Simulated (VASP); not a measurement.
Runs of VASP 6.6.1 on TaTeSe. The cell holds a slab with vacuum, 3 atoms: a = 3.522 Å, b = 3.522 Å, c = 32.000 Å, α = 90.00°, β = 90.00°, γ = 120.00°. The cell was built by a generator and needn't be a form met in nature.

| cell | k mesh | gap on the mesh (eV) | largest force (eV/Å) |
| --- | --- | --- | --- |
| strain along x -0.020, atoms relaxed | 15 × 15 × 1 | none | 0.03 |
| P3m1, 114.58 Å³/atom | 15 × 15 × 1 | none | 0.11 |
| P3m1, 116.36 Å³/atom | 15 × 15 × 1 | none | 0.03 |
| P3m1, 114.58 Å³/atom | 6 × 6 × 1 | none | (a) |

Alike in all rows: task single point; level PBE+D3(BJ); potentials or basis VASP PAW PBE potentials, release 64 (Ta_pv, Se, Te); no spin polarisation; cutoff (eV) 520; smearing gaussian 0.1 eV.

Q: Fill in the values left out.

A: (a) 0.02.

A k mesh can miss the band edges, and the runs leave out spin-orbit coupling on Se, Ta, Te.

A gap of «none» marks a metal or a gap under the smearing width.

Cost: 4 timed runs behind this (PBE+D3(BJ) single point; inputs of 3 atoms) needed 84 s to 9.2 min of wall time each, on one MPI rank of Intel Xeon 6975P-C (Granite Rapids) or Intel Xeon Platinum 8259CL (Skylake/Cascade Lake). The hosts were shared, so the times are rough.
